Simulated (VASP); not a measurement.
# CsIn3 (P1) in VASP: single point with r2SCAN

Aim: the single point of CsIn3 with r2SCAN.

Everything below comes from runs of VASP 6.6.1. Logs are shortened: lines on timing, memory, paths and dates and some standing lists are left out, and cuts for length are marked.

## (1) The cell of the first run

The typed cell holds 4 atoms: a = 5.040 Å, b = 4.966 Å, c = 4.876 Å, α = 90.69°, β = 91.95°, γ = 93.21°.

## (2) Single point, r2SCAN

POSCAR

```
CsIn3
1.0
    5.0372900400     -0.1403952200     -0.0848348100
   -0.1403952200      4.9638191100     -0.0309540800
   -0.0848348100     -0.0309540800      4.8753733500
Cs In
1 3
Direct
    0.0156350000      0.0175040000      0.9862550000
    0.0166450000      0.4971630000      0.4482670000
    0.4876410000      0.9360520000      0.4683230000
    0.4962420000      0.5279200000      0.0538490000
```

INCAR.step1

```
SYSTEM = CsIn3
PREC = Accurate ; ENCUT = 520
ISMEAR = -1 ; SIGMA = 0.1
LREAL = .False. ; LASPH = .True.
NELM = 100 ; NBANDS = 32
GGA = PE ; ALGO = Normal
EDIFF = 1E-4 ; LWAVE = .True.
LCHARG = .False.
```

INCAR.step2

```
SYSTEM = CsIn3
PREC = Accurate ; ENCUT = 520
EDIFF = 1E-7 ; ISMEAR = -1
SIGMA = 0.1 ; LREAL = .False.
LASPH = .True. ; NELM = 100
ALGO = Normal ; ISIF = 2
LWAVE = .False. ; LCHARG = .False.
METAGGA = R2SCAN ; LMIXTAU = .True.
NBANDS = 32 ; ISTART = 1
```

KPOINTS

```
Automatic mesh
0
Gamma
  4 4 4
  0.5 0.5 0.5
```

Potentials or basis: VASP PAW PBE potentials, release 64 (Cs_sv, In_d).

The run is started by

```bash
cat potpaw_PBE.64/Cs_sv/POTCAR potpaw_PBE.64/In_d/POTCAR > POTCAR
cp INCAR.step1 INCAR
mpirun -np 1 vasp_std > vasp.out
cp INCAR.step2 INCAR
mpirun -np 1 vasp_std > vasp.out
```

OUTCAR:

```text
SYSTEM = CsIn3
   PREC = Accurate
   ENCUT = 520
   EDIFF = 1E-7
   ISMEAR = -1
   LREAL = .False.
   LASPH = .True.
   NELM = 100
   ISIF = 2
   METAGGA = R2SCAN
   ISTART = 1

 ion  position               nearest neighbor table
   1  0.016  0.018  0.986-   2 3.26   3 3.33   4 3.41   2 3.45   4 3.50   4 3.54   3 3.56   2 3.56

   2  0.017  0.497  0.448-   3 3.13   4 3.14   4 3.21   1 3.26   1 3.45   3 3.54   1 3.56   4 3.75
                             3 3.75   3 3.76   4 4.02
   3  0.488  0.936  0.468-   4 2.85   2 3.13   1 3.33   4 3.52   2 3.54   1 3.56   4 3.59   2 3.75
                             2 3.76
   4  0.496  0.528  0.054-   3 2.85   2 3.14   2 3.21   1 3.41   1 3.50   3 3.52   1 3.54   3 3.59
                             2 3.75   2 4.02

  LATTYP: Found a triclinic cell.
 ALAT       =     5.0399601893
 B/A-ratio  =     1.4426277013
 C/A-ratio  =     1.6454911788
 COS(alpha) =     0.0032685778
 COS(beta)  =     0.5541755429
 COS(gamma) =     0.7314249195

  Lattice vectors:

 A1 = (  -5.0372900400,   0.1403952200,   0.0848348100)
 A2 = (  -5.1776852600,   5.1042143300,   0.0538807300)
 A3 = (  -4.8120600100,  -4.7924698100,  -4.7595844600)

Analysis of symmetry for initial positions (statically):
=====================================================================
 Subroutine PRICEL returns:
 Original cell was already a primitive cell.

 Routine SETGRP: Setting up the symmetry group for a
 triclinic supercell.

 Subroutine GETGRP returns: Found  1 space group operations
 (whereof  1 operations were pure point group operations)
 out of a pool of  2 trial point group operations.

The static configuration has the point symmetry C_1 .

Analysis of symmetry for dynamics (positions and initial velocities):
=====================================================================
 Subroutine PRICEL returns:
 Original cell was already a primitive cell.

 Routine SETGRP: Setting up the symmetry group for a
 triclinic supercell.

 Subroutine GETGRP returns: Found  1 space group operations
 (whereof  1 operations were pure point group operations)
 out of a pool of  2 trial point group operations.

The dynamic configuration has the point symmetry C_1 .

 Subroutine INISYM returns: Found  1 space group operations
 (whereof  1 operations are pure point group operations),
 and found     1 'primitive' translations

----------------------------------------------------------------------------------------

                                     Primitive cell

  volume of cell :     121.7674

  direct lattice vectors                    reciprocal lattice vectors
     5.037290040 -0.140395220 -0.084834810     0.198735554  0.005642767  0.003493960
    -0.140395220  4.963819110 -0.030954080     0.005642767  0.201625978  0.001378325
    -0.084834810 -0.030954080  4.875373350     0.003493960  0.001378325  0.205182045

  length of vectors
     5.039960189  4.965900636  4.876209635     0.198846345  0.201709632  0.205216420

  position of ions in fractional coordinates (direct lattice)
     0.015635000  0.017504000  0.986255000
     0.016645000  0.497163000  0.448267000
     0.487641000  0.936052000  0.468323000
     0.496242000  0.527920000  0.053849000

  ion indices of the primitive-cell ions
   primitive index   ion index
                 1           1
                 2           2
                 3           3
                 4           4

----------------------------------------------------------------------------------------

 KPOINTS: Automatic mesh

Automatic generation of k-mesh.
 Grid dimensions read from file:
 generate k-points for:    4    4    4

 Generating k-lattice:

  Cartesian coordinates                     Fractional coordinates (reciprocal lattice)
     0.049683889  0.001410692  0.000873490     0.250000000 -0.000000000 -0.000000000
     0.001410692  0.050406494  0.000344581     0.000000000  0.250000000  0.000000000
     0.000873490  0.000344581  0.051295511     0.000000000  0.000000000  0.250000000

  Length of vectors
     0.049711586  0.050427408  0.051304105

  Shift w.r.t. Gamma in fractional coordinates (k-lattice)
     0.500000000  0.500000000  0.500000000

 Subroutine IBZKPT returns following result:
 ===========================================

 Found     32 irreducible k-points:

 Following reciprocal coordinates:
            Coordinates               Weight
  0.125000  0.125000  0.125000      2.000000
  0.375000  0.125000  0.125000      2.000000
 -0.375000  0.125000  0.125000      2.000000
 -0.125000  0.125000  0.125000      2.000000
  0.125000  0.375000  0.125000      2.000000
  0.375000  0.375000  0.125000      2.000000
[... 16 lines left out ...]
 -0.375000  0.375000  0.375000      2.000000
 -0.125000  0.375000  0.375000      2.000000
 [... further k-points ...]
   k-points           NKPTS =     32   k-points in BZ     NKDIM =     32   number of bands    NBANDS=     32
   number of dos      NEDOS =    301   number of ions     NIONS =      4
   total plane-waves  NPLWV =  57600
   dimension x,y,z NGX =    40 NGY =   40 NGZ =   36
   dimension x,y,z NGXF=    80 NGYF=   80 NGZF=   72
   ions per type =               1   3
   NGX,Y,Z   is equivalent  to a cutoff of  13.19, 13.39, 12.27 a.u.
   NGXF,Y,Z  is equivalent  to a cutoff of  26.39, 26.78, 24.55 a.u.
 SYSTEM =  CsIn3
   PREC   = accura    normal or accurate (medium, high low for compatibility)
   ISTART =      1    job   : 0-new  1-cont  2-samecut
   ICHARG =      0    charge: 1-file 2-atom 10-const
   ISPIN  =      1    spin polarized calculation?
   LNONCOLLINEAR =      F non collinear calculations
   LSORBIT =      F    spin-orbit coupling
   LASPH  =      T    aspherical Exc in radial PAW
   ENCUT  =  520.0 eV  38.22 Ry    6.18 a.u.   9.37  9.23  9.07*2*pi/ulx,y,z
   NELM   =    100;   NELMIN=  2; NELMDL=  0     # of ELM steps
   EDIFF  = 0.1E-06   stopping-criterion for ELM
   LREAL  =      F    real-space projection
   EDIFFG = 0.1E-05   stopping-criterion for IOM
   NSW    =      0    number of steps for IOM
   IBRION =     -1    ionic relax: 0-MD 1-quasi-New 2-CG
   NFREE  =      0    steps in history (QN), initial steepest desc. (CG)
   ISIF   =      2    stress and relaxation
   ISYM   =      2    0-nonsym 1-usesym 2-fastsym
   POTIM  = 0.5000    time-step for ionic-motion
   TEBEG  =    0.0;   TEEND  =   0.0 temperature during run
   PSTRESS=    0.0 pullay stress
   NELECT =      48.0000    total number of electrons
   NUPDOWN=      -1.0000    fix difference up-down
   EMIN   =  10.00;   EMAX   =-10.00  energy-range for DOS
   EFERMI =   0.00;   METHOD = LEGACY
   ISMEAR =    -1;   SIGMA  =   0.10  broadening in eV -4-tet -1-fermi 0-gaus
   EFERMI_NEDOS =   21; number of points for ismear=-14 and -15
   IALGO  =     38    algorithm
   IMIX   =      4    mixing-type and parameters
     AMIX     =   0.40;   BMIX     =  1.00
     AMIX_MAG =   1.60;   BMIX_MAG =  1.00
  volume/ion in A,a.u.               =      30.44       205.43
  Fermi-wavevector in a.u.,A,eV,Ry     =   1.200360  2.268352 19.604150  1.440864
  Thomas-Fermi vector in A             =   2.336198
   LORBIT       =      0    0 simple, 1 ext, 2 COOP (PROOUT), +10 PAW based schemes
   METAGGA = R2SCAN    functional components
   LHFCALC =     F    Hartree Fock is set to
   AEXX    =    0.0000 exact exchange contribution
   IVDW    =     0    specifies the selected vdW correction
   LEPSILON=     F    determine dielectric tensor
   LRPA    =     F    only Hartree local field effects (RPA)
 non-spin polarized calculation
  energy-cutoff  :      520.00
  volume of cell :      121.77
 maximum number of plane-waves:      3297
 NGX is ok and might be reduce to    40
   NGX = 19   NGY = 19   NGZ = 19

 number of electron      48.0000006 magnetization

 Free energy of the ion-electron system (eV)
  ---------------------------------------------------
  ext. energy  EPLUGINS =         0.00000000
  ---------------------------------------------------
  free energy    TOTEN  =       -91.51905605 eV

  energy without entropy =      -91.42189327  energy(sigma->0) =      -91.47047466

 E-fermi :   5.8305     XC(G=0): -10.2916

 val. band max:        5.8184702611   @ k =  -0.3750  -0.1250   0.1250
 cond. band min:       5.8793211861   @ k =   0.1250  -0.1250   0.3750
 fundamental gap:      0.0608509250
 Fermi energy:         5.8305183218

 k-point     1 :       0.1250    0.1250    0.1250
  band No.  band energies     occupation
      1     -17.0290      2.00000
      2      -9.7542      2.00000
      3      -9.6764      2.00000
      4      -9.6133      2.00000
      5      -9.5933      2.00000
      6      -9.5514      2.00000
[... 24 lines left out ...]
     31      10.6925      0.00000
     32      11.3008      0.00000

 k-point     2 :       0.3750    0.1250    0.1250
  band No.  band energies     occupation
      1     -17.0182      2.00000
      2      -9.7483      2.00000
      3      -9.6465      2.00000
      4      -9.5913      2.00000
      5      -9.5573      2.00000
      6      -9.5386      2.00000
[... 24 lines left out ...]
     31      11.1537      0.00000
     32      11.7782      0.00000

 k-point     3 :      -0.3750    0.1250    0.1250
  band No.  band energies     occupation
      1     -17.0193      2.00000
      2      -9.7481      2.00000
      3      -9.6537      2.00000
      4      -9.5945      2.00000
      5      -9.5631      2.00000
      6      -9.5486      2.00000
[... 24 lines left out ...]
     31      11.1214      0.00000
     32      12.0569      0.00000

 k-point     4 :      -0.1250    0.1250    0.1250
  band No.  band energies     occupation
      1     -17.0300      2.00000
      2      -9.7542      2.00000
      3      -9.6831      2.00000
      4      -9.6192      2.00000
      5      -9.5923      2.00000
      6      -9.5507      2.00000
[... 654 lines left out ...]
     31      12.1976      0.00000
     32      12.3061      0.00000

 k-point    23 :      -0.3750    0.3750    0.3750
  band No.  band energies     occupation
      1     -17.0012      2.00000
      2      -9.7239      2.00000
      3      -9.6483      2.00000
      4      -9.5815      2.00000
      5      -9.5589      2.00000
      6      -9.5401      2.00000
[... 24 lines left out ...]
     31      12.2716      0.00000
     32      12.5425      0.00000

 k-point    24 :      -0.1250    0.3750    0.3750
  band No.  band energies     occupation
      1     -17.0062      2.00000
      2      -9.7270      2.00000
      3      -9.6530      2.00000
      4      -9.5799      2.00000
      5      -9.5555      2.00000
      6      -9.5391      2.00000
[... 24 lines left out ...]
     31      11.7644      0.00000
     32      12.6386      0.00000

 [... further k-points ...]

------------------------ aborting loop because EDIFF is reached ----------------------------------------

  FORCE on cell =-STRESS in cart. coord.  units (eV):
  Direction    XX          YY          ZZ          XY          YZ          ZX
  --------------------------------------------------------------------------------------
  -------------------------------------------------------------------------------------
  Total        4.1119947      4.9831438      5.1244501      0.7744560      1.5942063     -0.0055891
  in kB       54.1043362     65.5666419     67.4259064     10.1900495     20.9760656     -0.0735400
  external PRESSURE =      62.3656282 kB  Pullay stress =       0.0000000 kB

 VOLUME and BASIS-vectors are now :
 -----------------------------------------------------------------------------
  energy-cutoff  :      520.00
  volume of cell :      121.77
      direct lattice vectors                 reciprocal lattice vectors
     5.037290040 -0.140395220 -0.084834810     0.198735554  0.005642767  0.003493960
    -0.140395220  4.963819110 -0.030954080     0.005642767  0.201625978  0.001378325
    -0.084834810 -0.030954080  4.875373350     0.003493960  0.001378325  0.205182045

 POSITION                                       TOTAL-FORCE (eV/Angst)
 -----------------------------------------------------------------------------------
     -0.00737      0.05416      4.80649        -0.489912     -0.121411     -0.767786
     -0.02398      2.45161      2.16867        -0.229561      0.054471      0.582348
      2.28524      4.56343      2.21291         0.356574      0.563456      0.751306
      2.42103      2.54916      0.20409         0.362899     -0.496517     -0.565868
 -----------------------------------------------------------------------------------
    total drift:                               -0.000187      0.000427     -0.000436

  FREE ENERGIE OF THE ION-ELECTRON SYSTEM (eV)
  ---------------------------------------------------
  free  energy   TOTEN  =       -91.5190560531 eV

  energy  without entropy=      -91.4218932703  energy(sigma->0) =      -91.47047466
```

It took 5.9 min on 1 thread of AMD EPYC 9R45 (Zen 5), shared host; peak memory 0.27 GiB.

Results:

| Item | Value |
| --- | --- |
| Free energy | -91.5191 eV |
| Pressure | 6.2 GPa |
| Largest force | 1.005 eV/Å |
| Band gap on the k mesh | zero (bands 24 and 25 overlap by 0.47 eV) |

Forces in eV/Å, atoms in the order of the input:
```
Cs  -0.490 -0.121 -0.768
In  -0.230  0.054  0.582
In   0.357  0.563  0.751
In   0.363 -0.497 -0.566
```

Stress tensor (GPa, compression positive):
```
 5.41  1.02 -0.01
 1.02  6.56  2.10
-0.01  2.10  6.74
```

Caveat: the cell stands under pressure; the PAW data sets were made with another functional, which shifts forces and pressure a little; spin-orbit coupling is left out, which moves the levels of the heavy elements.

The gap in the log of VASP goes by the Fermi energy; the results here count the filled bands.